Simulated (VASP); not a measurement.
Calculation: PBE GGA, VASP's PBE PAW potentials (set 64) (plane waves; VASP).

The input files of a VASP run:

### INCAR
```
ALGO = Fast
EDIFF = 1E-5
EDIFFG = -0.03
ENCUT = 400
GGA = PE
IBRION = 2
ISIF = 2
ISMEAR = 0
ISYM = 0
LASPH = T
LCHARG = F
LREAL = Auto
LWAVE = T
NELECT = 254.0
NELM = 100
NELMIN = 4
NSW = 70
PREC = Normal
SIGMA = 0.05
SYSTEM = PSi62
```

**KPOINTS**
```
Automatic mesh
0
Gamma
1 1 1
0 0 0
```

### POSCAR
```
PSi62
1.0
 10.9370747000   0.0000000000   0.0000000000
  0.0000000000  10.9370747000   0.0000000000
  0.0000000000   0.0000000000  10.9370747000
Si P
62 1
Cart
  5.4685373500   0.0000000000   0.0000000000
  6.8356716875   1.3671343375   1.3671343375
  8.2028060250   2.7342686750   0.0000000000
  9.5699403625   4.1014030125   1.3671343375
  8.2028060250   0.0000000000   2.7342686750
  9.5699403625   1.3671343375   4.1014030125
  0.0000000000   0.0000000000   0.0000000000
  1.3671343375   1.3671343375   1.3671343375
  2.7342686750   2.7342686750   0.0000000000
  4.1014030125   4.1014030125   1.3671343375
  5.4685373500   5.4685373500   0.0000000000
  6.8356716875   6.8356716875   1.3671343375
  8.2028060250   8.2028060250   0.0000000000
  9.5699403625   9.5699403625   1.3671343375
  2.7342686750   0.0000000000   2.7342686750
  4.1014030125   1.3671343375   4.1014030125
  5.4825805539   2.7288329489   2.7820527544
  8.1856676289   5.4378697925   2.7527960795
  9.5699403625   6.8356716875   4.1014030125
  5.4685373500   0.0000000000   5.4685373500
  6.8356716875   1.3671343375   6.8356716875
  8.1987264961   2.7363357821   5.4871194399
  9.5699403625   4.1014030125   6.8356716875
  8.2028060250   0.0000000000   8.2028060250
  9.5699403625   1.3671343375   9.5699403625
  0.0000000000   5.4685373500   0.0000000000
  1.3671343375   6.8356716875   1.3671343375
  2.7342686750   8.2028060250   0.0000000000
  4.1014030125   9.5699403625   1.3671343375
  0.0000000000   2.7342686750   2.7342686750
  1.3671343375   4.1014030125   4.1014030125
  2.7342686750   5.4685373500   2.7342686750
  4.1014030125   6.8356716875   4.1014030125
  5.4685373500   8.2028060250   2.7342686750
  6.8356716875   9.5699403625   4.1014030125
  0.0000000000   0.0000000000   5.4685373500
  1.3671343375   1.3671343375   6.8356716875
  2.7342686750   2.7342686750   5.4685373500
  4.1014030125   4.1014030125   6.8356716875
  6.8356716875   6.8356716875   6.8356716875
  8.2028060250   8.2028060250   5.4685373500
  9.5699403625   9.5699403625   6.8356716875
  2.7342686750   0.0000000000   8.2028060250
  4.1014030125   1.3671343375   9.5699403625
  5.4685373500   2.7342686750   8.2028060250
  6.8356716875   4.1014030125   9.5699403625
  8.2028060250   5.4685373500   8.2028060250
  9.5699403625   6.8356716875   9.5699403625
  0.0000000000   8.2028060250   2.7342686750
  1.3671343375   9.5699403625   4.1014030125
  0.0000000000   5.4685373500   5.4685373500
  1.3671343375   6.8356716875   6.8356716875
  2.7342686750   8.2028060250   5.4685373500
  4.1014030125   9.5699403625   6.8356716875
  0.0000000000   2.7342686750   8.2028060250
  1.3671343375   4.1014030125   9.5699403625
  2.7342686750   5.4685373500   8.2028060250
  4.1014030125   6.8356716875   9.5699403625
  5.4685373500   8.2028060250   8.2028060250
  6.8356716875   9.5699403625   9.5699403625
  0.0000000000   8.2028060250   8.2028060250
  1.3671343375   9.5699403625   9.5699403625
  5.4306731974   5.4393353606   5.4549863144
```

POTCAR, in this order: Si P (PBE.64 set). Program: vasp_gam.

What VASP printed:

File OSZICAR:
```
...
   4 F= -.32681031E+03 E0= -.32678149E+03  d E =-.340569E-01
       N       E                     dE             d eps       ncg     rms          rms(c)
DAV:   1    -0.326816076881E+03   -0.57586E-02   -0.50576E-01   344   0.135E+00    0.456E-01
RMM:   2    -0.326818805757E+03   -0.27289E-02   -0.32298E-02   320   0.383E-01    0.157E-01
RMM:   3    -0.326819222793E+03   -0.41704E-03   -0.56511E-03   328   0.174E-01    0.948E-02
RMM:   4    -0.326819231164E+03   -0.83710E-05   -0.11925E-03   357   0.785E-02    0.870E-02
RMM:   5    -0.326819189971E+03    0.41194E-04   -0.24558E-04   322   0.341E-02    0.400E-02
RMM:   6    -0.326819196021E+03   -0.60500E-05   -0.16458E-04   313   0.221E-02    0.199E-02
RMM:   7    -0.326819192168E+03    0.38527E-05   -0.21757E-05   206   0.997E-03
   5 F= -.32681919E+03 E0= -.32679053E+03  d E =-.429348E-01
       N       E                     dE             d eps       ncg     rms          rms(c)
DAV:   1    -0.326833560622E+03   -0.14365E-01   -0.53916E-01   344   0.136E+00    0.354E-01
RMM:   2    -0.326835901556E+03   -0.23409E-02   -0.28457E-02   320   0.365E-01    0.135E-01
RMM:   3    -0.326836384761E+03   -0.48321E-03   -0.59361E-03   327   0.173E-01    0.833E-02
RMM:   4    -0.326836457844E+03   -0.73083E-04   -0.10417E-03   341   0.764E-02    0.672E-02
RMM:   5    -0.326836434221E+03    0.23622E-04   -0.20396E-04   329   0.337E-02    0.380E-02
RMM:   6    -0.326836438185E+03   -0.39635E-05   -0.65882E-05   292   0.172E-02
   6 F= -.32683644E+03 E0= -.32680789E+03  d E =-.172460E-01
       N       E                     dE             d eps       ncg     rms          rms(c)
DAV:   1    -0.326838630294E+03   -0.21961E-02   -0.24092E-01   368   0.910E-01    0.237E-01
RMM:   2    -0.326839675416E+03   -0.10451E-02   -0.12780E-02   320   0.244E-01    0.908E-02
RMM:   3    -0.326839899967E+03   -0.22455E-03   -0.27047E-03   328   0.116E-01    0.561E-02
RMM:   4    -0.326839934626E+03   -0.34659E-04   -0.47974E-04   341   0.513E-02    0.477E-02
RMM:   5    -0.326839921263E+03    0.13363E-04   -0.92993E-05   305   0.228E-02    0.248E-02
RMM:   6    -0.326839923455E+03   -0.21922E-05   -0.34385E-05   226   0.125E-02
   7 F= -.32683992E+03 E0= -.32681143E+03  d E =-.207313E-01
       N       E                     dE             d eps       ncg     rms          rms(c)
DAV:   1    -0.326848545087E+03   -0.86238E-02   -0.45562E-01   344   0.122E+00    0.301E-01
RMM:   2    -0.326850316350E+03   -0.17713E-02   -0.22613E-02   320   0.321E-01    0.114E-01
RMM:   3    -0.326850717939E+03   -0.40159E-03   -0.50430E-03   330   0.153E-01    0.804E-02
RMM:   4    -0.326850776377E+03   -0.58437E-04   -0.86212E-04   354   0.668E-02    0.690E-02
RMM:   5    -0.326850754952E+03    0.21424E-04   -0.16231E-04   316   0.295E-02    0.367E-02
RMM:   6    -0.326850759470E+03   -0.45177E-05   -0.10419E-04   306   0.188E-02    0.119E-02
RMM:   7    -0.326850756514E+03    0.29556E-05   -0.15554E-05   200   0.872E-03
   8 F= -.32685076E+03 E0= -.32682219E+03  d E =-.108331E-01
       N       E                     dE             d eps       ncg     rms          rms(c)
DAV:   1    -0.326851602894E+03   -0.84342E-03   -0.17099E-01   344   0.749E-01    0.184E-01
RMM:   2    -0.326852283529E+03   -0.68063E-03   -0.85900E-03   320   0.198E-01    0.692E-02
RMM:   3    -0.326852430927E+03   -0.14740E-03   -0.18562E-03   329   0.937E-02    0.479E-02
RMM:   4    -0.326852454701E+03   -0.23774E-04   -0.33884E-04   349   0.416E-02    0.433E-02
RMM:   5    -0.326852447510E+03    0.71909E-05   -0.57510E-05   266   0.178E-02
   9 F= -.32685245E+03 E0= -.32682384E+03  d E =-.125241E-01
       N       E                     dE             d eps       ncg     rms          rms(c)
DAV:   1    -0.326857459457E+03   -0.50048E-02   -0.31443E-01   344   0.106E+00    0.239E-01
RMM:   2    -0.326858544675E+03   -0.10852E-02   -0.13378E-02   320   0.261E-01    0.105E-01
RMM:   3    -0.326858769601E+03   -0.22493E-03   -0.28719E-03   326   0.125E-01    0.685E-02
RMM:   4    -0.326858788294E+03   -0.18694E-04   -0.61488E-04   346   0.569E-02    0.548E-02
RMM:   5    -0.326858779489E+03    0.88049E-05   -0.12033E-04   310   0.260E-02    0.208E-02
RMM:   6    -0.326858783412E+03   -0.39224E-05   -0.42769E-05   247   0.147E-02
  10 F= -.32685878E+03 E0= -.32683027E+03  d E =-.633590E-02
       N       E                     dE             d eps       ncg     rms          rms(c)
DAV:   1    -0.326859133338E+03   -0.35385E-03   -0.62222E-02   360   0.470E-01    0.106E-01
RMM:   2    -0.326859356969E+03   -0.22363E-03   -0.27094E-03   320   0.117E-01    0.466E-02
RMM:   3    -0.326859404467E+03   -0.47498E-04   -0.58006E-04   327   0.558E-02    0.320E-02
RMM:   4    -0.326859405918E+03   -0.14510E-05   -0.11916E-04   333   0.253E-02    0.249E-02
RMM:   5    -0.326859404031E+03    0.18873E-05   -0.25991E-05   205   0.121E-02
  11 F= -.32685940E+03 E0= -.32683092E+03  d E =-.695652E-02
       N       E                     dE             d eps       ncg     rms          rms(c)
DAV:   1    -0.326861849997E+03   -0.24441E-02   -0.18318E-01   344   0.806E-01    0.189E-01
RMM:   2    -0.326862524873E+03   -0.67488E-03   -0.80547E-03   320   0.204E-01    0.790E-02
RMM:   3    -0.326862619761E+03   -0.94888E-04   -0.15545E-03   326   0.956E-02    0.455E-02
RMM:   4    -0.326862640131E+03   -0.20370E-04   -0.32275E-04   343   0.429E-02    0.370E-02
RMM:   5    -0.326862632288E+03    0.78429E-05   -0.68933E-05   307   0.195E-02
  12 F= -.32686263E+03 E0= -.32683423E+03  d E =-.322826E-02
       N       E                     dE             d eps       ncg     rms          rms(c)
DAV:   1    -0.326862700238E+03   -0.60108E-04   -0.96504E-03   376   0.185E-01    0.444E-02
RMM:   2    -0.326862737458E+03   -0.37220E-04   -0.43408E-04   320   0.478E-02    0.187E-02
RMM:   3    -0.326862744209E+03   -0.67507E-05   -0.90931E-05   320   0.229E-02    0.110E-02
RMM:   4    -0.326862745313E+03   -0.11046E-05   -0.16826E-05   193   0.103E-02
  13 F= -.32686275E+03 E0= -.32683435E+03  d E =-.334128E-02
       N       E                     dE             d eps       ncg     rms          rms(c)
DAV:   1    -0.326864000782E+03   -0.12566E-02   -0.12857E-01   344   0.661E-01    0.160E-01
RMM:   2    -0.326864486515E+03   -0.48573E-03   -0.61307E-03   320   0.172E-01    0.653E-02
RMM:   3    -0.326864578287E+03   -0.91771E-04   -0.12723E-03   326   0.813E-02    0.409E-02
RMM:   4    -0.326864594137E+03   -0.15850E-04   -0.24585E-04   345   0.362E-02    0.340E-02
RMM:   5    -0.326864587341E+03    0.67956E-05   -0.47162E-05   258   0.160E-02
  14 F= -.32686459E+03 E0= -.32683615E+03  d E =-.184203E-02
       N       E                     dE             d eps       ncg     rms          rms(c)
DAV:   1    -0.326864600923E+03   -0.67864E-05   -0.14310E-03   376   0.704E-02    0.193E-02
RMM:   2    -0.326864605746E+03   -0.48228E-05   -0.70586E-05   293   0.187E-02    0.785E-03
RMM:   3    -0.326864607361E+03   -0.16155E-05   -0.18483E-05   195   0.936E-03    0.467E-03
RMM:   4    -0.326864607605E+03   -0.24373E-06   -0.31652E-06   178   0.403E-03
  15 F= -.32686461E+03 E0= -.32683616E+03  d E =-.186229E-02
       N       E                     dE             d eps       ncg     rms          rms(c)
DAV:   1    -0.326865075558E+03   -0.46820E-03   -0.47136E-02   344   0.402E-01    0.102E-01
RMM:   2    -0.326865266457E+03   -0.19090E-03   -0.24551E-03   320   0.107E-01    0.431E-02
RMM:   3    -0.326865306622E+03   -0.40165E-04   -0.51322E-04   326   0.505E-02    0.304E-02
RMM:   4    -0.326865305902E+03    0.71948E-06   -0.10296E-04   324   0.229E-02    0.238E-02
RMM:   5    -0.326865303125E+03    0.27770E-05   -0.21102E-05   204   0.105E-02
  16 F= -.32686530E+03 E0= -.32683685E+03  d E =-.695520E-03
```

### OUTCAR
```
------------------------ aborting loop because EDIFF is reached ----------------------------------------
  FORCE on cell =-STRESS in cart. coord.  units (eV):
  Direction    XX          YY          ZZ          XY          YZ          ZX
  --------------------------------------------------------------------------------------
  Total        8.4775672      8.4967964      8.6485385     -5.8052191      5.6344377     -5.6117963
  in kB       10.3819346     10.4054833     10.5913122     -7.1092807      6.9001357     -6.8724082
  external PRESSURE =      10.4595767 kB  Pullay stress =       0.0000000 kB
  volume of cell :     1308.29
      direct lattice vectors                 reciprocal lattice vectors
    10.937074700  0.000000000  0.000000000     0.091432127  0.000000000  0.000000000
     0.000000000 10.937074700  0.000000000     0.000000000  0.091432127  0.000000000
     0.000000000  0.000000000 10.937074700     0.000000000  0.000000000  0.091432127
 POSITION                                       TOTAL-FORCE (eV/Angst)
 -----------------------------------------------------------------------------------
      5.48425     10.91919     10.91935         0.004853      0.008423      0.009926
      6.83777      1.35997      1.36134        -0.005883     -0.004432     -0.010222
      8.20826      2.72686     10.93241         0.001118     -0.002224     -0.007761
      9.57537      4.09751      1.36085         0.001515      0.004828     -0.003118
      8.20721     10.93168      2.72852         0.001604     -0.005671     -0.001287
      9.57474      1.35956      4.09802         0.010041     -0.002786      0.003517
      0.00943     10.92653     10.92739        -0.017266      0.014073      0.015704
      1.37588      1.36468      1.36786         0.006586     -0.005223     -0.001279
      2.75850      2.74305      0.02180         0.006640     -0.002535      0.004324
      4.14587      4.10639      1.41500        -0.002503     -0.002389     -0.011869
      5.47237      5.46282      0.00678        -0.000376      0.002085      0.003356
      6.82927      6.79027      1.41338         0.002607      0.000394     -0.002175
      8.19297      8.17760      0.02127         0.000643     -0.004769     -0.002985
      9.57132      9.55979      1.36765         0.000947     -0.007754      0.001782
      2.75810      0.01827      2.74598        -0.000824     -0.002393     -0.005820
      4.14512      1.41324      4.10616         0.013173      0.001357     -0.001629
      5.57178      2.75476      2.75404         0.005723     -0.003230      0.007041
      8.18124      5.36450      2.75352        -0.001506     -0.005133      0.001133
      9.52231      6.78988      4.10631         0.003936     -0.005879     -0.004714
      5.47282      0.00676      5.46267        -0.000054      0.001999      0.002815
      6.82893      1.40817      6.79646         0.001938      0.005616     -0.000405
      8.18892      2.74662      5.37888        -0.003041      0.005789     -0.006614
      9.52756      4.10556      6.79773        -0.000052     -0.002986     -0.008915
      8.19217      0.01546      8.18049         0.000980     -0.000179     -0.003120
      9.57010      1.36431      9.56030         0.004399     -0.003222     -0.007862
      0.01573      5.45068     10.91979        -0.000020      0.002459      0.004529
      1.36544      6.82007      1.38901         0.003668     -0.005702      0.000879
      2.72600      8.20898      0.02475         0.004366     -0.004644      0.005978
      4.11499      9.56982      1.38896         0.002585     -0.005367     -0.001970
      0.00324      2.72829      2.72866         0.006494     -0.003494      0.002599
      1.35736      4.10161      4.10273         0.001458      0.001883      0.008500
      2.76151      5.46222      2.77608        -0.002677      0.003692      0.001896
      4.11961      6.81640      4.19724        -0.002795     -0.004456      0.006439
      5.47281      8.17351      2.77522         0.004847      0.008667      0.002907
      6.83416      9.57761      4.10252        -0.006712     -0.002880      0.003608
      0.01581     10.91957      5.45077        -0.003195      0.004126      0.002494
      1.36630      1.38669      6.82200         0.004190     -0.000291     -0.013022
      2.76245      2.77420      5.46394        -0.008147      0.002369     -0.000658
      4.12021      4.19623      6.81747        -0.006810      0.016184     -0.001044
      6.73770      6.81539      6.81765         0.006231      0.003074     -0.000324
      8.16191      8.17294      5.46362        -0.012446      0.004909      0.005791
      9.54885      9.56885      6.82202         0.001268     -0.004187     -0.010022
      2.72546      0.02275      8.21027         0.006044      0.000463      0.000515
      4.11377      1.38748      9.57035         0.000837     -0.003592     -0.005340
      5.47144      2.77433      8.17559         0.012061     -0.002605      0.003186
      6.83345      4.10133      9.57852        -0.006439      0.002176      0.002671
      8.16096      5.46245      8.17546        -0.004166      0.005091      0.003244
      9.54811      6.82123      9.56997        -0.000834     -0.006492     -0.004649
     10.91787      8.17794      2.74623        -0.000807     -0.003385     -0.006107
      1.37842      9.55760      4.09521        -0.003781      0.004588      0.000158
     10.92838      5.46255      5.46320        -0.000723     -0.000913      0.004138
      1.33792      6.84423      6.84657         0.005095     -0.005359     -0.004933
      2.72707      8.20837      5.49567        -0.010059      0.017945     -0.001741
      4.09149      9.59811      6.84726         0.004863     -0.013106     -0.008425
     10.92053      2.74269      8.18201        -0.001129     -0.003782     -0.001036
      1.37990      4.09224      9.56128        -0.008816     -0.001382     -0.001599
      2.72592      5.49258      8.21059        -0.008216     -0.009784      0.007623
      4.08937      6.84491      9.59784         0.008089     -0.003771     -0.007335
      5.44271      8.20888      8.21096        -0.001829      0.012572      0.016562
      6.84319      9.55622      9.56048         0.002598      0.000996      0.002156
     10.91272      8.20933      8.21023        -0.002265     -0.009260     -0.002973
      1.36754      9.56732      9.56902        -0.001598      0.007790      0.005487
      5.50309      5.43275      5.43301        -0.016428      0.011708      0.009995
 -----------------------------------------------------------------------------------
    total drift:                                0.011981      0.013074      0.010623
  FREE ENERGIE OF THE ION-ELECTRON SYSTEM (eV)
  ---------------------------------------------------
  free  energy   TOTEN  =      -326.8653031254 eV

  energy  without entropy=     -326.8083984203  energy(sigma->0) =     -326.83685077

 reached required accuracy - stopping structural energy minimisation
```
(Selected blocks of OUTCAR.)

CONTCAR:
```
PSi62
   1.00000000000000
    10.9370747000000001    0.0000000000000000    0.0000000000000000
     0.0000000000000000   10.9370747000000001    0.0000000000000000
     0.0000000000000000    0.0000000000000000   10.9370747000000001
  Si              P
    62     1
Direct
     0.5014370746649577    0.9983646581731868    0.9983796914731875
     0.6251917723420840    0.1243451026183848    0.1244700725252059
     0.7504987997426383    0.2493228691301387    0.9995732920882058
     0.8754963026316146    0.3746438123190701    0.1244254228078184
     0.7504024623502975    0.9995070166322604    0.2494746724895978
     0.8754390241950112    0.1243073883604716    0.3746910921379715
     0.0008623878599874    0.9990358466984846    0.9991142262910166
     0.1257994507813902    0.1247757461665329    0.1250663194171906
     0.2522151494737095    0.2508026652889062    0.0019931358743034
     0.3790659750437854    0.3754559532371463    0.1293766151329853
     0.5003508013337766    0.4994769034067846    0.0006200991395935
     0.6244148852270697    0.6208486921276254    0.1292287697654069
     0.7491009008804046    0.7476949204059024    0.0019449777693320
     0.8751263376804674    0.8740722282889295    0.1250475584953623
     0.2521786947288586    0.0016704701440757    0.2510703544521022
     0.3789973150370289    0.1292157304862054    0.3754347590844808
     0.5094395504225301    0.2518736296689721    0.2518076384712664
     0.7480281252306954    0.4904873593953132    0.2517603478584770
     0.8706449691460871    0.6208130327563913    0.3754490153954053
     0.5003913372933873    0.0006176476669211    0.4994638859705475
     0.6243836646032142    0.1287522522216933    0.6214151332898910
     0.7487299749013437    0.2511289594794384    0.4918025812615106
     0.8711252149765054    0.3753797274019509    0.6215308463229140
     0.7490272259801593    0.0014135537890667    0.7479598202667679
     0.8750148510262878    0.1247414299930080    0.8741182334944078
     0.0014381135684035    0.4983673205434307    0.9984196481176937
     0.1248451717187226    0.6235736262392936    0.1270002976652330
     0.2492436501249765    0.7505645977398255    0.0022629958449655
     0.3762421016533834    0.8749887387198055    0.1269958339596362
     0.0002965149043892    0.2494531081779842    0.2494874628384136
     0.1241063693827382    0.3750191265329721    0.3751211106106399
     0.2524907718816591    0.4994221782830386    0.2538227696682667
     0.3766646745788867    0.6232379841306833    0.3837627841340588
     0.5003907058306548    0.7473214990227038    0.2537445744040636
     0.6248620436757771    0.8757015252724324    0.3751018376235083
     0.0014457802067646    0.9983997842303145    0.4983758420369742
     0.1249233464062878    0.1267875840021071    0.6237501059165167
     0.2525770206184089    0.2536506197935328    0.4995797461084139
     0.3767194723052074    0.3836701709621312    0.6233356054209893
     0.6160418441499059    0.6231460454078410    0.6233525919247516
     0.7462609268084919    0.7472691779392469    0.4995500235011952
     0.8730714884445552    0.8749002754017483    0.6237518980429957
     0.2491946153478831    0.0020797713753505    0.7506820023831319
     0.3761307382156616    0.1268598855017755    0.8750371990014049
     0.5002655802077073    0.2536626412053111    0.7475112255590497
     0.6247973146661969    0.3749934216142258    0.8757847689468194
     0.7461742276076400    0.4994438757586733    0.7474999955989862
     0.8730035945726253    0.6236792224119133    0.8750025987747088
     0.9982443361084400    0.7477261764907714    0.2510940034348719
     0.1260322353192643    0.8738713957374923    0.3744341512880828
     0.9992053800852599    0.4994522314531921    0.4995124267885925
     0.1223285811515646    0.6257827573865766    0.6259968987780504
     0.2493422264537751    0.7505089953877018    0.5024804137023906
     0.3740938612292437    0.8775760312391218    0.6260596143833802
     0.9984873416436771    0.2507699250948195    0.7480982999955468
     0.1261673355363416    0.3741621717909653    0.8742077166851613
     0.2492367897946529    0.5021987234193702    0.7507118961808286
     0.3738996200569984    0.6258445541588951    0.8775505021552275
     0.4976388884691301    0.7505552636685195    0.7507455490361480
     0.6256875553048397    0.8737454047951584    0.8741346081773295
     0.9977733293057967    0.7505963124265521    0.7506783974279488
     0.1250369017077278    0.8747606648670959    0.8749158121106293
     0.5031593034030626    0.4967276159605628    0.4967512304984491
```

The cell is charged, with a uniform compensating background. The supercell is sampled at Γ alone, which is coarse: total energies, pressure and levels can be off, energies of defects by several tenths of an eV.

The cell is a supercell with a defect, built from Si (diamond): P_Si-vac_Si, charge -1. The run is not spin-polarised, so no state with unpaired spins was tried. It ends with two nearly degenerate defect levels about half filled by the smearing (1.02 and 0.98 electrons) and the three Si atoms next to the vacancy nearly equivalent. A Jahn–Teller distortion that pairs two of these atoms, or a spin triplet, may lie lower, so the energy and geometry needn't be those of the ground state.
